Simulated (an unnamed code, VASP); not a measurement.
# Te2Pt (1T-PtTe2 bilayer, AA): VASP beside the unnamed code

One calculation is typed for both programs; each brings its own data sets. How far apart do they land? Of the first pair: The structure shown is the start of the unnamed-code relaxation below; VASP solves that cell, so the two are compared at the walk's first step.

Method: plane waves, with VASP 6.6.1 beside it; PBE with D3(BJ), in the unnamed code.

## Step 1: The starting structure

The cell holds 6 atoms: 4 Te and 2 Pt. Cell: a = 4.020 Å, b = 4.020 Å, c = 47.397 Å, α = 90.0°, β = 90.0°, γ = 120.0°. Vacuum lies along c.

## Step 2: unnamed code: relaxation, PBE with D3(BJ)

The unnamed code runs on its default PAW (the set named soft_2) files.

The two programs are compared at the cell with which this relaxation starts, whose forces are those of its first step.

input.yaml reads:

```yaml
crystal:
  lattice:
    - [4.02, 0.0, 0.0]
    - [-2.01, 3.4814221232, 0.0]
    - [0.0, 0.0, 47.3966535508]
  atoms:
    - { symbol: Te, position: [0.6666666667, 0.3333333333, 0.4135313051] }
    - { symbol: Pt, position: [0.0, 0.0, 0.4393593604] }
    - { symbol: Te, position: [0.3333333333, 0.6666666667, 0.4651874157] }
    - { symbol: Te, position: [0.6666666667, 0.3333333333, 0.5348125843] }
    - { symbol: Pt, position: [0.0, 0.0, 0.5606406396] }
    - { symbol: Te, position: [0.3333333333, 0.6666666667, 0.5864686949] }
  periodic: [true, true, false]
kpoints:
  mp_grid: { grid: [12, 12, 1] }
hamiltonian:
  xc: pbe
  dispersion: d3bj
scf:
  occupations: { method: fermi_dirac, width: 0.05 }
  convergence: { dr2_threshold: 1.0e-09 }
relax:
  f_tol: 0.004
  max_steps: 90
  cell: {}
output:
  write_potential: true
  write_density: true
  volumetric_format: npy
```

Launch:

```bash
$ dft run input.yaml --threads 4 --pin off --max-ram 8192MiB --backend cpu --events-out ev --progress --plain --runs-dir out
```

Numbers of over 12 decimals in the logs are rounded to 6 here.

What it wrote:

```text
Warning: relax.cell: scf.convergence.dr2_threshold = 1e-9 eV is looser than the 1.81204173984e-10 eV advised for a relaxation that steers and ends on the stress (1e-10 eV for each atom of the cell: 6, times the square of relax.cell.stress_2d_tol = 0.05 N/m over 18.2 Å (the atoms' height at the walk's start and 5 Å past either face), 2.748e-2 GPa, over a crystal's default 0.05). What an SCF threshold leaves in a stress goes as its square root, and in the free energy as the threshold itself, and one threshold admits the most on a small cell: [figures from the program's tests cut] Set scf.convergence.dr2_threshold to 1.81204173984e-10 eV or tighter. [rest of the remark cut]
Engine: dft, x86_64-unknown-linux-gnu
Pseudopotentials: kind: paw
Pseudopotential: Te, paw, valence charge 16, recommended cutoff 420 eV (normal), Te.paw
Pseudopotential: Pt, paw, valence charge 18, recommended cutoff 420 eV (normal), Pt.paw
Functional definition: PBE
  parameter kappa = 0.804
  parameter beta = 0.066725
  exchange = pbe_x(kappa = kappa, mu = beta*pi^2/3)
  correlation = pbe_c(beta = beta)
Crystal: 6 atoms, lattice volume = 663.331 Å³
Basis set: ecut = 420 eV, 13011 PW (Γ), exchange–correlation on 54×54×640 points (8 copies of the dense FFT grid, shifted against one another)
Bands: 60, of which v1, the nominal top of the filled ones, is band 50 counted from 1 (49 counted from 0)
Symmetry: 12 space group operations
Space group: P-3m1 (ITA 164), of the structure as read, at distance tolerance 8.7e-5 Å
k-points: 19 of 144
Non-local potential: Te, projectors of the file, l = 0: 2, l = 1: 2, l = 2: 2, l = 3: 2
Non-local potential: Pt, projectors of the file, l = 0: 3, l = 1: 2, l = 2: 2, l = 3: 1
PAW form: soft (Blöchl's): semilocal exchange-correlation on the pseudo side does not see the compensation charge
PAW one-centre angular grid: Te, 590 points (default); XC on 64 Gauss nodes
PAW one-centre angular grid: Pt, 590 points (default); XC on 64 Gauss nodes
Initial density: superposition of atomic densities (neutral atoms: chi_scale 0, normalization atom), corrected by the library's trained network
Initial wavefunctions: pseudopotential atomic-orbital guess
Functional: x = pbe(κ = 0.804, μ = 0.219515), c = pbe(β = 0.066725)
SCF iter   1: F=—  HF=-52969.954852 eV  |F-HF|=—  |Δ(HF+E_count)|=         —  Δρ=1.37e-3  dr2=2.85e-2  ethr=1.77e-3  ⟨swp⟩=16.5  Hψ=7255  notcnv=0  defer=20
preconditioner: auto → LDOS  [insulator: Δε(μ)=0.272 eV  Ē_g=8.923 eV  σ=0.050 eV  W_gap=0.50  n_scr=108 (ndim 8)  ℏωp=9.6 eV  f_vac=0.746  D(μ)=1.06/eV (n_scr^D=8)  ε∞_Penn≈2.1  β→1.0]
SCF iter   2: F=—  HF=-52969.946333 eV  |F-HF|=—  |Δ(HF+E_count)|=   8.52e-3  Δρ=1.36e-3  dr2=4.42e-2  ethr=2.85e-5  ⟨swp⟩=4.8  Hψ=3471  notcnv=0  defer=53
SCF iter   3: F=—  HF=-52969.938935 eV  |F-HF|=—  |Δ(HF+E_count)|=   7.40e-3  Δρ=3.41e-4  dr2=5.33e-3  ethr=2.85e-5  ⟨swp⟩=3.2  Hψ=2291  notcnv=0  defer=53
SCF iter   4: F=—  HF=-52969.938259 eV  |F-HF|=—  |Δ(HF+E_count)|=   6.75e-4  Δρ=1.15e-4  dr2=2.98e-4  ethr=5.33e-6  ⟨swp⟩=3.1  Hψ=1903  notcnv=0  defer=53
SCF iter   5: F=—  HF=-52969.938196 eV  |F-HF|=—  |Δ(HF+E_count)|=   6.37e-5  Δρ=2.23e-5  dr2=4.71e-6  ethr=2.98e-7  ⟨swp⟩=4.1  Hψ=2552  notcnv=0  defer=53
SCF iter   6: F=—  HF=-52969.938341 eV  |F-HF|=—  |Δ(HF+E_count)|=   1.45e-4  Δρ=9.65e-6  dr2=1.07e-6  ethr=4.71e-9  ⟨swp⟩=3.5  Hψ=2609  notcnv=0  defer=53
SCF iter   7: F=—  HF=-52969.938341 eV  |F-HF|=—  |Δ(HF+E_count)|=   4.98e-7  Δρ=2.15e-6  dr2=6.58e-8  ethr=1.07e-9  ⟨swp⟩=3.0  Hψ=1986  notcnv=0  defer=53
SCF iter   8: F=—  HF=-52969.938341 eV  |F-HF|=—  |Δ(HF+E_count)|=   1.11e-7  Δρ=1.12e-6  dr2=9.20e-9  ethr=6.58e-11  ⟨swp⟩=3.7  Hψ=2455  notcnv=0  defer=53
SCF iter   9: F=-52969.938341 eV  HF=-52969.938341 eV  |F-HF|=6.40e-9  |Δ(HF+E_count)|=   3.78e-8  Δρ=2.20e-7  dr2=2.75e-10  ethr=1.00e-12  ⟨swp⟩=9.8  Hψ=9085  notcnv=0
SCF 1 converged in 9 iterations: F = -52969.938341 eV  dr2 = 2.75e-10
  greatest PAW one-centre occupation: 1.000 electrons in one spin orbital (limit 2), on the Pt atom at site 4 (counted from 0), in its partial waves of l = 0
relax step   1: F+E_penalty+E_count = -52969.93834121 eV  Δ(F+E_penalty+E_count) = +0.000e0 eV  max|allowed force component| = 2.008e0 eV/Å  Δτ_max = 0.0000 Å  P = +8.386 N/m  Ω = 663.331 Å³  fix = [c, alpha, beta]  reactions: c +0.000 N/m  (9 SCF iters, accepted)
Crystal: 6 atoms, lattice volume = 671.021 Å³
[...]
eigensolver tolerance schedule: the retry pair's looser diagonalisation over-reported the residual by 24444.39 of it (diagonalisation noise at an unbounded share of the residual, at the tolerance the schedule requests for it); recorded, not acted on — ethr = c·dr2/N_el stays at c = 1.0e-1
SCF iter   2: F=—  HF=-52970.719323 eV  |F-HF|=—  |Δ(HF+E_count)|=   9.68e-5  Δρ=2.69e-6  dr2=6.48e-8  ethr=3.43e-11  ⟨swp⟩=5.9  Hψ=4590  notcnv=0
SCF iter   3: F=—  HF=-52970.719323 eV  |F-HF|=—  |Δ(HF+E_count)|=   1.57e-8  Δρ=9.75e-7  dr2=4.70e-9  ethr=3.43e-11  ⟨swp⟩=3.0  Hψ=2280  notcnv=0
SCF iter   4: F=—  HF=-52970.719323 eV  |F-HF|=—  |Δ(HF+E_count)|=   5.77e-9  Δρ=3.51e-7  dr2=1.49e-9  ethr=4.70e-12  ⟨swp⟩=3.0  Hψ=2475  notcnv=0
SCF iter   5: F=-52970.719323 eV  HF=-52970.719323 eV  |F-HF|=1.75e-10  |Δ(HF+E_count)|=  1.82e-10  Δρ=1.35e-7  dr2=2.17e-10  ethr=1.00e-12  ⟨swp⟩=19.5  Hψ=8937  notcnv=0
SCF 8 converged in 5 iterations: F = -52970.719323 eV  dr2 = 2.17e-10
relax step   8: F+E_penalty+E_count = -52970.71932333 eV  Δ(F+E_penalty+E_count) = +2.083e-4 eV  max|allowed force component| = 3.278e-5 eV/Å  Δτ_max = 0.0000 Å  P = -0.004 N/m  Ω = 659.756 Å³  fix = [c, alpha, beta]  reactions: c -0.000 N/m  stress off target by 3.63e-3 N/m on what of the cell is left free  SCF on the basis re-selected at this cell (its energy is not comparable with the rows above)  (5 SCF iters)
basis re-selected at this cell: Δ(F+E_penalty+E_count) = +2.083e-4 eV, ΔP = -0.001 N/m vs the last step (what re-selecting the basis moved, of the pressure what is left beyond the Pulay correction that the steps carried, after the strain that the cell walked since its last selection, with what the two solves' SCF thresholds leave and, on support functions, any second-order correction that the steps lacked; it is no m [...]
WARN: The output density's exchange-correlation potential varies sharply where the density is thin. Do not read a vacuum level from v_tot or v_xc, or from such a field of the output density. On a cell that repeats whose density bears no net charge and no dipole along the vacuum's axis use v_es (v_loc + v_h of the components); under efield.dipole_correction with no amplitude use v_es + v_field, which holds any externa [...]
SCF converged after 5 iterations
Free energy (F): -52970.719323 eV
Harris-Foulkes:  -52970.719323 eV  (|F-HF|=1.75e-10)
Internal energy: -52970.700459 eV  (E = F + TS)
E sigma→0 (E₀):  -52970.709891 eV
Entropy (-TS):   -0.018864 eV (-3.144 meV/atom)
Fermi energy:    -4.260785 eV
--- Per-component energies (eV) ---
  E_band       = -3201.807215
  E_kinetic    = 2000.904817
  E_local      = -565115.878995  (includes V_loc(G=0)·N_el)
  E_nonlocal   = -843.115250
  E_hartree    = 281940.028176
  E_xc         = -1022.484154
  E_vxc        = -1024.620486  (∫ρ·V_xc dr)
  E_paw        = -37558.584446  (= ΣΔE_a)
  E_vpaw       = -2099.149930  (= ΣTr[D̂ρ^β])
  E_aug_tail   = -0.000273  (compensation charges beyond the density's cutoff)
  E_ewald      = 267631.116123
  E_disp       = -2.686457  (pairwise vdW)
  E_smearing   = -0.018864  (= −TS)
  E_closure    = 0.000000  (closes the sum)
  Σ components = -52970.719323   (vs F -52970.719323, Δ=0.00e0)
--- Forces (eV/Å), atoms counted from 1 ---
  atom   1  Te    -0.00000000     0.00000000    -0.00001938
  atom   2  Pt     0.00000000    -0.00000000    -0.00003278
  atom   3  Te     0.00000000    -0.00000000     0.00001761
  atom   4  Te     0.00000000     0.00000000    -0.00001761
  atom   5  Pt    -0.00000000     0.00000000     0.00003278
  atom   6  Te    -0.00000000    -0.00000000     0.00001938
  max |Σ_I F_I| component: 3.40e-18 eV/Å
--- 2D stress c σ (N/m, compression-positive) ---
       -0.003627       0.000000      -0.000000
        0.000000      -0.003627      -0.000000
       -0.000000      -0.000000      -0.000000
  P = ½ c Tr σ = -0.0036 N/m
--- Band table (eV; the first three rows and the last of 19) ---
  k-point 0: bands = [... 46 lower, -5.2327, -4.7790, -4.7790, -3.9550, -2.9150, -2.9150, -2.2660, -2.2660, ... 6 higher]
  k-point 1: bands = [... 46 lower, -5.3058, -5.0626, -4.8212, -3.8498, -3.2267, -3.0481, -2.7827, -2.3266, ... 6 higher]
  k-point 2: bands = [... 46 lower, -5.5502, -5.2510, -5.0096, -4.6877, -3.6594, -3.2660, -2.9383, -2.4310, ... 6 higher]
  k-point 18: bands = [... 46 lower, -6.8277, -6.8277, -6.2652, -6.2652, -4.2127, -4.2127, -2.7360, -2.7360, ... 6 higher]
  the weakly bound empty levels are not read free of the cell's end (no_gap_told)
--- Relaxed structure (7 steps of the walk, 7 accepted, 1 SCFs on fresh bases) ---
  F+E_penalty+E_count = -52970.71932333 eV   max|allowed force component| = 3.278e-5 eV/Å   (the final SCF, on the basis selected at the relaxed cell)
  cell:  # Å, volume = 659.7558 Å³
    - [4.009151, 0, 0]
    - [-2.004576, 3.472027, 0]
    - [0, 0, 47.3966535508]
  atoms:
    - { symbol: Te, position: [0.666667, 0.333333, 0.415865] }
    - { symbol: Pt, position: [1.5880463639915174e-18, 3.1760927279830328e-18, 0.445663] }
    - { symbol: Te, position: [0.333333, 0.666667, 0.474321] }
    - { symbol: Te, position: [0.666667, 0.333333, 0.525679] }
    - { symbol: Pt, position: [-1.5880463639915162e-18, -3.1760927279830324e-18, 0.554337] }
    - { symbol: Te, position: [0.333333, 0.666667, 0.584135] }
```

The job ended after 2.6 min (4 threads of Intel Xeon at 2.70GHz, shared host; peak memory 1.6 GiB).

## Step 3: VASP: single point, PBE with D3(BJ), start cell, pair 1

The same cell, functional, mesh and smearing now go to VASP, with its own data sets.

Lines of VASP's logs that name or quote its potential files are left out.

INCAR reads:

```
SYSTEM = Te2Pt
PREC = Accurate
ENCUT = 400
EDIFF = 1E-06
NELM = 120
ISMEAR = -1
SIGMA = 0.05
LREAL = .FALSE.
ALGO = Normal
GGA = PE
IVDW = 12
NBANDS = 28
LASPH = .TRUE.
LORBIT = 11
LWAVE = .FALSE.
LCHARG = .FALSE.
ISIF = 2
LDIPOL = .TRUE.
IDIPOL = 3
DIPOL = 0.5 0.5 0.5
LVHAR = .TRUE.
GGA_COMPAT = .FALSE.
NELMDL = -8
KPAR = 2
```

POSCAR reads:

```
Te2Pt
1.0
    4.0200000000      0.0000000000      0.0000000000
   -2.0100000000      3.4814220000      0.0000000000
    0.0000000000      0.0000000000     47.3966540000
Te Pt
4 2
Direct
    0.6666666667      0.3333333333      0.4135313012
    0.3333333333      0.6666666667      0.4651874160
    0.6666666667      0.3333333333      0.5348125840
    0.3333333333      0.6666666667      0.5864686988
    0.0000000000      0.0000000000      0.4393593480
    0.0000000000      0.0000000000      0.5606406309
```

KPOINTS reads:

```
Automatic mesh
0
Gamma
12 12 1
0 0 0
```

PAW data sets: Te and Pt (PBE family, release 64).

Launch:

```bash
$ mpirun -np 2 vasp_std
```

What it wrote:

```text
[banner, memory and clock lines left out]
running    2 mpi-ranks, on    1 nodes
 distrk:  each k-point on    1 cores,    2 groups
 distr:  one band on    1 cores,    1 groups

 POSCAR found type information on POSCAR TePt
 POSCAR found :  2 types and       6 ions
 LDA part: xc-table for (Slater+PW92), standard interpolation
 POSCAR, INCAR and KPOINTS ok, starting setup
 FFT: planning ... GRIDC
 FFT: planning ... GRID_SOFT
 FFT: planning ... GRID
 WAVECAR not read
 entering main loop
       N       E                     dE             d eps       ncg     rms          rms(c)
DAV:   1     0.327871410266E+03    0.32787E+03   -0.11816E+04  1072   0.905E+02
DAV:   2     0.187846458819E+02   -0.30909E+03   -0.29784E+03  1684   0.179E+02
DAV:   3    -0.259297323010E+02   -0.44714E+02   -0.44062E+02  1340   0.768E+01
DAV:   4    -0.273133880026E+02   -0.13837E+01   -0.13629E+01  1552   0.151E+01
DAV:   5    -0.273387443174E+02   -0.25356E-01   -0.25299E-01  1484   0.225E+00
DAV:   6    -0.273394638601E+02   -0.71954E-03   -0.71918E-03  1528   0.318E-01
DAV:   7    -0.273394912168E+02   -0.27357E-04   -0.27356E-04  1492   0.620E-02
DAV:   8    -0.273394926566E+02   -0.14398E-05   -0.14396E-05  1384   0.120E-02    0.198E+01
DAV:   9    -0.266240823097E+02    0.71541E+00   -0.52535E+00  1128   0.170E+01    0.141E+01
DAV:  10    -0.264940656578E+02    0.13002E+00   -0.20251E+00  1112   0.110E+01    0.468E+00
DAV:  11    -0.263732589160E+02    0.12081E+00   -0.22303E-01  1152   0.392E+00    0.123E+00
DAV:  12    -0.263627296880E+02    0.10529E-01   -0.11649E-01  1128   0.231E+00    0.408E-01
DAV:  13    -0.263629398016E+02   -0.21011E-03   -0.71906E-03  1196   0.513E-01    0.593E-01
DAV:  14    -0.263635446818E+02   -0.60488E-03   -0.65269E-04  1364   0.169E-01    0.197E-01
DAV:  15    -0.263628877181E+02    0.65696E-03   -0.14818E-03  1116   0.304E-01    0.546E-02
DAV:  16    -0.263628936010E+02   -0.58829E-05   -0.28520E-04  1176   0.831E-02    0.117E-01
DAV:  17    -0.263628939285E+02   -0.32753E-06   -0.12034E-05  1264   0.151E-02    0.254E-02
DAV:  18    -0.263629007558E+02   -0.68273E-05   -0.10391E-05  1144   0.209E-02    0.147E-02
DAV:  19    -0.263629030303E+02   -0.22745E-05   -0.13519E-06   680   0.878E-03    0.351E-03
DAV:  20    -0.263629086197E+02   -0.55894E-05   -0.75958E-07   772   0.456E-03    0.797E-03
DAV:  21    -0.263629120253E+02   -0.34056E-05   -0.22263E-07   724   0.155E-03    0.219E-03
DAV:  22    -0.263629161084E+02   -0.40832E-05   -0.35194E-07   772   0.116E-03    0.383E-04
DAV:  23    -0.263629185641E+02   -0.24557E-05   -0.19635E-07   784   0.920E-04    0.126E-03
DAV:  24    -0.263629195453E+02   -0.98115E-06   -0.27895E-08   692   0.446E-04
   1 F= -.28889383E+02 E0= -.28884990E+02  d E =-.878596E-02
```

(Continued in part 2 of 2.)

[Lines on the potential files, build, host, timing and source positions are cut from VASP's logs without a mark.]

[Logs are printed without paths, hosts, clocks, repeated set-up lines and the standing remarks that a program may print on its own settings, such as how far it seeks lower states.]

[Hosts, paths, dates, database ids (printed as entryN), source tags and the programs' standing remarks are cut or masked in the printed files.]

[VASP runs that did not converge can be left out without a line of their own.]
